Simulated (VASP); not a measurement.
# Cd2TeS (P4/mmm) in VASP: notebook

Cd2TeS is run at these levels: r2SCAN; tasks: single point.

Program: VASP 6.6.1. These are calculated values, not measurements. Logs are shortened: lines on timing, memory, paths and dates and some standing lists are left out, and cuts for length are marked.

## (1) The cell of the first run

It takes space group P4/mmm (No. 123, tetragonal). Conventional cell: a = 4.114 Å, b = 4.114 Å, c = 5.770 Å, α = 90.00°, β = 90.00°, γ = 90.00°. Within 3.8 Å of S (site symmetry 4/mmm) lie 6 Cd at 2.88 to 2.91 Å. Cd (site symmetry 4/mmm) has 2 S at 2.88 Å and 4 Te at 2.91 Å within 3.8 Å. Within 3.8 Å of Cd (site symmetry 4/mmm) lie 2 Te at 2.88 Å and 4 S at 2.91 Å. Te (site symmetry 4/mmm) has 6 Cd at 2.88 to 2.91 Å within 3.8 Å.

## (2) Single point, r2SCAN

POSCAR reads:

```
Cd2TeS
1.0
    4.1137293873      0.0000000000      0.0000000000
    0.0000000000      4.1137293873      0.0000000000
    0.0000000000      0.0000000000      5.7695416818
S Cd Te
1 2 1
Direct
    0.0000000000      0.0000000000      0.0000000000
    0.0000000000      0.0000000000      0.5000000000
    0.5000000000      0.5000000000      0.0000000000
    0.5000000000      0.5000000000      0.5000000000
```

INCAR.step1 reads:

```
PREC = Accurate
ENCUT = 520
ISMEAR = -1
SIGMA = 0.02
LREAL = F
LASPH = T
NELM = 100
NBANDS = 26
GGA = PE
ALGO = Normal
EDIFF = 1E-4
LWAVE = T
LCHARG = F
```

INCAR.step2 reads:

```
PREC = Accurate
ENCUT = 520
EDIFF = 1E-7
ISMEAR = -1
SIGMA = 0.02
LREAL = F
LASPH = T
NELM = 100
ALGO = Normal
ISIF = 2
LWAVE = F
LCHARG = F
METAGGA = R2SCAN
LMIXTAU = T
NBANDS = 26
ISTART = 1
```

KPOINTS reads:

```
regular mesh
0
Gamma
  4 4 4
```

Potentials or basis: VASP PAW PBE potentials, release 64 (S, Cd, Te).

Run with:

```console
$ cat potpaw_PBE.64/S/POTCAR potpaw_PBE.64/Cd/POTCAR potpaw_PBE.64/Te/POTCAR > POTCAR
$ cp INCAR.step1 INCAR
$ mpirun -np 1 vasp_std > vasp.out
$ cp INCAR.step2 INCAR
$ mpirun -np 1 vasp_std > vasp.out
```

OUTCAR:

```text
PREC = Accurate
   ENCUT = 520
   EDIFF = 1E-7
   ISMEAR = -1
   LREAL = F
   LASPH = T
   NELM = 100
   ISIF = 2
   METAGGA = R2SCAN
   ISTART = 1

 ion  position               nearest neighbor table
   1  0.000  0.000  0.000-   2 2.88   2 2.88   3 2.91   3 2.91   3 2.91   3 2.91
   2  0.000  0.000  0.500-   1 2.88   1 2.88   4 2.91   4 2.91   4 2.91   4 2.91
   3  0.500  0.500  0.000-   4 2.88   4 2.88   1 2.91   1 2.91   1 2.91   1 2.91
   4  0.500  0.500  0.500-   3 2.88   3 2.88   2 2.91   2 2.91   2 2.91   2 2.91

  LATTYP: Found a simple tetragonal cell.
 ALAT       =     4.1137293873
 C/A-ratio  =     1.4025088037

  Lattice vectors:

 A1 = (   4.1137293873,   0.0000000000,   0.0000000000)
 A2 = (   0.0000000000,   4.1137293873,   0.0000000000)
 A3 = (   0.0000000000,   0.0000000000,   5.7695416818)

Analysis of symmetry for initial positions (statically):
=====================================================================
 Subroutine PRICEL returns:
 Original cell was already a primitive cell.

 Routine SETGRP: Setting up the symmetry group for a
 simple tetragonal supercell.

 Subroutine GETGRP returns: Found 16 space group operations
 (whereof 16 operations were pure point group operations)
 out of a pool of 16 trial point group operations.

The static configuration has the point symmetry D_4h.

Analysis of symmetry for dynamics (positions and initial velocities):
=====================================================================
 Subroutine PRICEL returns:
 Original cell was already a primitive cell.

 Routine SETGRP: Setting up the symmetry group for a
 simple tetragonal supercell.

 Subroutine GETGRP returns: Found 16 space group operations
 (whereof 16 operations were pure point group operations)
 out of a pool of 16 trial point group operations.

The dynamic configuration has the point symmetry D_4h.

 Subroutine INISYM returns: Found 16 space group operations
 (whereof 16 operations are pure point group operations),
 and found     1 'primitive' translations

----------------------------------------------------------------------------------------

                                     Primitive cell

  volume of cell :      97.6366

  direct lattice vectors                    reciprocal lattice vectors
     4.113729387  0.000000000  0.000000000     0.243088426  0.000000000  0.000000000
     0.000000000  4.113729387  0.000000000     0.000000000  0.243088426  0.000000000
     0.000000000  0.000000000  5.769541682     0.000000000  0.000000000  0.173323993

  length of vectors
     4.113729387  4.113729387  5.769541682     0.243088426  0.243088426  0.173323993

  position of ions in fractional coordinates (direct lattice)
     0.000000000  0.000000000  0.000000000
     0.000000000  0.000000000  0.500000000
     0.500000000  0.500000000  0.000000000
     0.500000000  0.500000000  0.500000000

  ion indices of the primitive-cell ions
   primitive index   ion index
                 1           1
                 2           2
                 3           3
                 4           4

----------------------------------------------------------------------------------------

 KPOINTS: regular mesh

Automatic generation of k-mesh.
 Grid dimensions read from file:
 generate k-points for:    4    4    4

 Generating k-lattice:

  Cartesian coordinates                     Fractional coordinates (reciprocal lattice)
     0.060772106  0.000000000  0.000000000     0.250000000  0.000000000  0.000000000
     0.000000000  0.060772106  0.000000000     0.000000000  0.250000000  0.000000000
     0.000000000  0.000000000  0.043330998     0.000000000  0.000000000  0.250000000

  Length of vectors
     0.060772106  0.060772106  0.043330998

  Shift w.r.t. Gamma in fractional coordinates (k-lattice)
     0.000000000  0.000000000  0.000000000

 Subroutine IBZKPT returns following result:
 ===========================================

 Found     18 irreducible k-points:

 Following reciprocal coordinates:
            Coordinates               Weight
  0.000000  0.000000  0.000000      1.000000
  0.250000  0.000000  0.000000      4.000000
  0.500000  0.000000  0.000000      2.000000
  0.250000  0.250000  0.000000      4.000000
  0.500000  0.250000  0.000000      4.000000
  0.500000  0.500000  0.000000      1.000000
[... 10 lines left out ...]
  0.500000  0.250000  0.500000      4.000000
  0.500000  0.500000  0.500000      1.000000
   k-points           NKPTS =     18   k-points in BZ     NKDIM =     18   number of bands    NBANDS=     26
   number of dos      NEDOS =    301   number of ions     NIONS =      4
   total plane-waves  NPLWV =  49152
   dimension x,y,z NGX =    32 NGY =   32 NGZ =   48
   dimension x,y,z NGXF=    64 NGYF=   64 NGZF=   96
   ions per type =               1   2   1
   NGX,Y,Z   is equivalent  to a cutoff of  12.93, 12.93, 13.83 a.u.
   NGXF,Y,Z  is equivalent  to a cutoff of  25.86, 25.86, 27.66 a.u.
 SYSTEM =  unknown system
   PREC   = accura    normal or accurate (medium, high low for compatibility)
   ISTART =      1    job   : 0-new  1-cont  2-samecut
   ICHARG =      0    charge: 1-file 2-atom 10-const
   ISPIN  =      1    spin polarized calculation?
   LNONCOLLINEAR =      F non collinear calculations
   LSORBIT =      F    spin-orbit coupling
   LASPH  =      T    aspherical Exc in radial PAW
   ENCUT  =  520.0 eV  38.22 Ry    6.18 a.u.   7.65  7.65 10.73*2*pi/ulx,y,z
   NELM   =    100;   NELMIN=  2; NELMDL=  0     # of ELM steps
   EDIFF  = 0.1E-06   stopping-criterion for ELM
   LREAL  =      F    real-space projection
   EDIFFG = 0.1E-05   stopping-criterion for IOM
   NSW    =      0    number of steps for IOM
   IBRION =     -1    ionic relax: 0-MD 1-quasi-New 2-CG
   NFREE  =      0    steps in history (QN), initial steepest desc. (CG)
   ISIF   =      2    stress and relaxation
   ISYM   =      2    0-nonsym 1-usesym 2-fastsym
   POTIM  = 0.5000    time-step for ionic-motion
   TEBEG  =    0.0;   TEEND  =   0.0 temperature during run
   PSTRESS=    0.0 pullay stress
   NELECT =      36.0000    total number of electrons
   NUPDOWN=      -1.0000    fix difference up-down
   EMIN   =  10.00;   EMAX   =-10.00  energy-range for DOS
   EFERMI =   0.00;   METHOD = LEGACY
   ISMEAR =    -1;   SIGMA  =   0.02  broadening in eV -4-tet -1-fermi 0-gaus
   EFERMI_NEDOS =   21; number of points for ismear=-14 and -15
   IALGO  =     38    algorithm
   IMIX   =      4    mixing-type and parameters
     AMIX     =   0.40;   BMIX     =  1.00
     AMIX_MAG =   1.60;   BMIX_MAG =  1.00
  volume/ion in A,a.u.               =      24.41       164.72
  Fermi-wavevector in a.u.,A,eV,Ry     =   1.173919  2.218385 18.749991  1.378085
  Thomas-Fermi vector in A             =   2.310324
   LORBIT       =      0    0 simple, 1 ext, 2 COOP (PROOUT), +10 PAW based schemes
   METAGGA = R2SCAN    functional components
   LHFCALC =     F    Hartree Fock is set to
   AEXX    =    0.0000 exact exchange contribution
   IVDW    =     0    specifies the selected vdW correction
   LEPSILON=     F    determine dielectric tensor
   LRPA    =     F    only Hartree local field effects (RPA)
 non-spin polarized calculation
  energy-cutoff  :      520.00
  volume of cell :       97.64
 maximum number of plane-waves:      2648
 NGX is ok and might be reduce to    32
   NGX = 15   NGY = 15   NGZ = 21

 number of electron      35.9999986 magnetization

 Free energy of the ion-electron system (eV)
  ---------------------------------------------------
  ext. energy  EPLUGINS =         0.00000000
  ---------------------------------------------------
  free energy    TOTEN  =       -75.39115838 eV

  energy without entropy =      -75.38942916  energy(sigma->0) =      -75.39029377

 E-fermi :   3.5656     XC(G=0): -10.5241

 val. band max:        3.5388199363   @ k =   0.5000   0.0000   0.2500
 cond. band min:       3.6447523426   @ k =   0.5000   0.0000   0.5000
 fundamental gap:      0.1059324063
 Fermi energy:         3.5655715326

 k-point     1 :       0.0000    0.0000    0.0000
  band No.  band energies     occupation
      1      -9.3048      2.00000
      2      -8.4399      2.00000
      3      -5.3404      2.00000
      4      -5.3109      2.00000
      5      -5.1216      2.00000
      6      -5.1216      2.00000
[... 18 lines left out ...]
     25      12.6762      0.00000
     26      13.0511      0.00000

 k-point     2 :       0.2500    0.0000    0.0000
  band No.  band energies     occupation
      1      -9.0019      2.00000
      2      -8.2823      2.00000
      3      -5.4407      2.00000
      4      -5.3252      2.00000
      5      -5.1590      2.00000
      6      -5.1068      2.00000
[... 18 lines left out ...]
     25      11.7486      0.00000
     26      12.2689      0.00000

 k-point     3 :       0.5000    0.0000    0.0000
  band No.  band energies     occupation
      1      -8.6178      2.00000
      2      -8.1115      2.00000
      3      -5.5613      2.00000
      4      -5.4088      2.00000
      5      -5.1976      2.00000
      6      -5.0908      2.00000
[... 18 lines left out ...]
     25      10.0444      0.00000
     26      11.5656      0.00000

 k-point     4 :       0.2500    0.2500    0.0000
  band No.  band energies     occupation
      1      -8.8236      2.00000
      2      -8.2280      2.00000
      3      -5.4388      2.00000
      4      -5.2483      2.00000
      5      -5.1592      2.00000
      6      -5.1490      2.00000
[... 18 lines left out ...]
     25      10.9299      0.00000
     26      12.0001      0.00000
[... 322 lines left out ...]
      1      -8.5945      2.00000
      2      -8.1175      2.00000
      3      -5.4647      2.00000
      4      -5.2819      2.00000
      5      -5.2538      2.00000
      6      -5.1385      2.00000
[... 18 lines left out ...]
     25       9.9581      0.00000
     26      11.1539      0.00000

 k-point    17 :       0.5000    0.2500    0.5000
  band No.  band energies     occupation
      1      -8.5021      2.00000
      2      -7.9442      2.00000
      3      -5.3134      2.00000
      4      -5.2886      2.00000
      5      -5.1768      2.00000
      6      -5.1463      2.00000
[... 18 lines left out ...]
     25      10.7215      0.00000
     26      12.4021      0.00000

 k-point    18 :       0.5000    0.5000    0.5000
  band No.  band energies     occupation
      1      -8.5216      2.00000
      2      -8.0398      2.00000
      3      -5.2151      2.00000
      4      -5.1805      2.00000
      5      -5.1633      2.00000
      6      -5.1633      2.00000
[... 18 lines left out ...]
     25      11.8204      0.00000
     26      11.8204      0.00000

------------------------ aborting loop because EDIFF is reached ----------------------------------------

  FORCE on cell =-STRESS in cart. coord.  units (eV):
  Direction    XX          YY          ZZ          XY          YZ          ZX
  --------------------------------------------------------------------------------------
  -------------------------------------------------------------------------------------
  Total        0.2697865      0.2697865      0.0788339      0.0000000      0.0000000      0.0000000
  in kB        4.4270867      4.4270867      1.2936317      0.0000000      0.0000000      0.0000000
  external PRESSURE =       3.3826017 kB  Pullay stress =       0.0000000 kB

 VOLUME and BASIS-vectors are now :
 -----------------------------------------------------------------------------
  energy-cutoff  :      520.00
  volume of cell :       97.64
      direct lattice vectors                 reciprocal lattice vectors
     4.113729387  0.000000000  0.000000000     0.243088426  0.000000000  0.000000000
     0.000000000  4.113729387  0.000000000     0.000000000  0.243088426  0.000000000
     0.000000000  0.000000000  5.769541682     0.000000000  0.000000000  0.173323993

 POSITION                                       TOTAL-FORCE (eV/Angst)
 -----------------------------------------------------------------------------------
      0.00000      0.00000      0.00000         0.000000      0.000000      0.000000
      0.00000      0.00000      2.88477         0.000000      0.000000      0.000000
      2.05686      2.05686      0.00000         0.000000      0.000000      0.000000
      2.05686      2.05686      2.88477         0.000000      0.000000      0.000000
 -----------------------------------------------------------------------------------
    total drift:                                0.000000     -0.000000     -0.000000

  FREE ENERGIE OF THE ION-ELECTRON SYSTEM (eV)
  ---------------------------------------------------
  free  energy   TOTEN  =       -75.3911583840 eV

  energy  without entropy=      -75.3894291599  energy(sigma->0) =      -75.39029377
```

It used 320 s of CPU time on 1 thread of AMD EPYC 7R13 Processor (Zen 3) (shared host).

What came out:

```
Free energy            : -75.3912 eV
Pressure               : 0.3 GPa
Band gap on the k mesh : zero (band 18 reaches 3.64 eV, above the bottom of band 19 at 2.58 eV)
```

Caveat: the k points lie up to 0.38 Å⁻¹ apart; the PAW data sets were made with another functional, which shifts forces and pressure a little; spin-orbit coupling is left out, which moves the levels of the heavy elements.

## (3) Single point, r2SCAN

POSCAR is that of step 2.

INCAR.step1 reads:

```
SYSTEM = Cd2TeS
PREC = Accurate
ENCUT = 520
ISMEAR = 1
SIGMA = 0.05
LREAL = .False.
LASPH = .True.
NELM = 80
NBANDS = 26
GGA = PE
ALGO = Normal
EDIFF = 1E-4
LWAVE = .True.
LCHARG = .False.
```

INCAR.step2 reads:

```
SYSTEM = Cd2TeS
PREC = Accurate
ENCUT = 520
EDIFF = 1E-6
ISMEAR = 1
SIGMA = 0.05
LREAL = .False.
LASPH = .True.
NELM = 80
ALGO = Normal
ISIF = 2
LWAVE = .False.
LCHARG = .True.
METAGGA = R2SCAN
LMIXTAU = .True.
LELF = .True.
LVHAR = .True.
NBANDS = 26
ISTART = 1
```

KPOINTS reads:

```
Automatic mesh
0
Gamma
  4 4 4
  0 0 0
```

Potentials or basis: VASP PAW PBE potentials, release 64 (S, Cd, Te).

Run with:

```console
$ cat potpaw_PBE.64/S/POTCAR potpaw_PBE.64/Cd/POTCAR potpaw_PBE.64/Te/POTCAR > POTCAR
$ cp INCAR.step1 INCAR
$ mpirun -np 1 vasp_std > vasp.out
$ cp INCAR.step2 INCAR
$ mpirun -np 1 vasp_std > vasp.out
```

OUTCAR:

```text
SYSTEM = Cd2TeS
   PREC = Accurate
   ENCUT = 520
   EDIFF = 1E-6
   ISMEAR = 1
   LREAL = .False.
   LASPH = .True.
   NELM = 80
   ISIF = 2
   METAGGA = R2SCAN
   ISTART = 1

 ion  position               nearest neighbor table
   1  0.000  0.000  0.000-   2 2.88   2 2.88   3 2.91   3 2.91   3 2.91   3 2.91
   2  0.000  0.000  0.500-   1 2.88   1 2.88   4 2.91   4 2.91   4 2.91   4 2.91
   3  0.500  0.500  0.000-   4 2.88   4 2.88   1 2.91   1 2.91   1 2.91   1 2.91
   4  0.500  0.500  0.500-   3 2.88   3 2.88   2 2.91   2 2.91   2 2.91   2 2.91

  LATTYP: Found a simple tetragonal cell.
 ALAT       =     4.1137293873
 C/A-ratio  =     1.4025088037

  Lattice vectors:

 A1 = (   4.1137293873,   0.0000000000,   0.0000000000)
 A2 = (   0.0000000000,   4.1137293873,   0.0000000000)
 A3 = (   0.0000000000,   0.0000000000,   5.7695416818)

Analysis of symmetry for initial positions (statically):
=====================================================================
 Subroutine PRICEL returns:
 Original cell was already a primitive cell.

 Routine SETGRP: Setting up the symmetry group for a
[... 164 lines left out ...]
  energy without entropy =      -75.38969699  energy(sigma->0) =      -75.39004550

 E-fermi :   3.5580     XC(G=0): -10.5242

 val. band max:        3.5383416094   @ k =   0.5000   0.0000   0.2500
 cond. band min:       3.6442595161   @ k =   0.5000   0.0000   0.5000
 fundamental gap:      0.1059179067
 Fermi energy:         3.5580111997

 k-point     1 :       0.0000    0.0000    0.0000
  band No.  band energies     occupation
      1      -9.3048      2.00000
      2      -8.4401      2.00000
      3      -5.3408      2.00000
      4      -5.3114      2.00000
      5      -5.1219      2.00000
      6      -5.1219      2.00000
[... 511 lines left out ...]
     25      11.8204      0.00000
     26      11.8204      0.00000

------------------------ aborting loop because EDIFF is reached ----------------------------------------

  FORCE on cell =-STRESS in cart. coord.  units (eV):
  Direction    XX          YY          ZZ          XY          YZ          ZX
  --------------------------------------------------------------------------------------
  -------------------------------------------------------------------------------------
  Total        0.2691407      0.2691407      0.0778760      0.0000000      0.0000000     -0.0000000
  in kB        4.4164898      4.4164898      1.2779130      0.0000000      0.0000000     -0.0000000
  external PRESSURE =       3.3702975 kB  Pullay stress =       0.0000000 kB

 VOLUME and BASIS-vectors are now :
 -----------------------------------------------------------------------------
  energy-cutoff  :      520.00
  volume of cell :       97.64
      direct lattice vectors                 reciprocal lattice vectors
     4.113729387  0.000000000  0.000000000     0.243088426  0.000000000  0.000000000
     0.000000000  4.113729387  0.000000000     0.000000000  0.243088426  0.000000000
     0.000000000  0.000000000  5.769541682     0.000000000  0.000000000  0.173323993

 POSITION                                       TOTAL-FORCE (eV/Angst)
 -----------------------------------------------------------------------------------
      0.00000      0.00000      0.00000         0.000000      0.000000      0.000000
      0.00000      0.00000      2.88477         0.000000      0.000000      0.000000
      2.05686      2.05686      0.00000         0.000000      0.000000      0.000000
      2.05686      2.05686      2.88477         0.000000      0.000000      0.000000
 -----------------------------------------------------------------------------------
    total drift:                                0.000000     -0.000000     -0.000000

  FREE ENERGIE OF THE ION-ELECTRON SYSTEM (eV)
  ---------------------------------------------------
  free  energy   TOTEN  =       -75.3902197523 eV

  energy  without entropy=      -75.3896969853  energy(sigma->0) =      -75.39004550
```

OUTCAR.step1:

```text
SYSTEM = Cd2TeS
   PREC = Accurate
   ENCUT = 520
   ISMEAR = 1
   LREAL = .False.
   LASPH = .True.
[... 743 lines left out ...]
      0.00000      0.00000      2.88477         0.000000      0.000000      0.000000
      2.05686      2.05686      0.00000         0.000000      0.000000      0.000000
      2.05686      2.05686      2.88477         0.000000      0.000000      0.000000
 -----------------------------------------------------------------------------------
    total drift:                                0.000000     -0.000000     -0.000000

  FREE ENERGIE OF THE ION-ELECTRON SYSTEM (eV)
  ---------------------------------------------------
  free  energy   TOTEN  =        -9.9186373291 eV

  energy  without entropy=       -9.9181042929  energy(sigma->0) =       -9.91845965
```

It used 230 s of CPU time on 1 thread of AMD EPYC 7R13 Processor (Zen 3) (shared host).

Results:

- Free energy: -75.3902 eV
- Pressure: 0.3 GPa
- Band gap on the k mesh: zero (band 18 reaches 3.64 eV, above the bottom of band 19 at 2.58 eV)

Caveat: the k points lie up to 0.38 Å⁻¹ apart; the PAW data sets were made with another functional, which shifts forces and pressure a little; spin-orbit coupling is left out, which moves the levels of the heavy elements.

(Continued in part 2 of 2.)
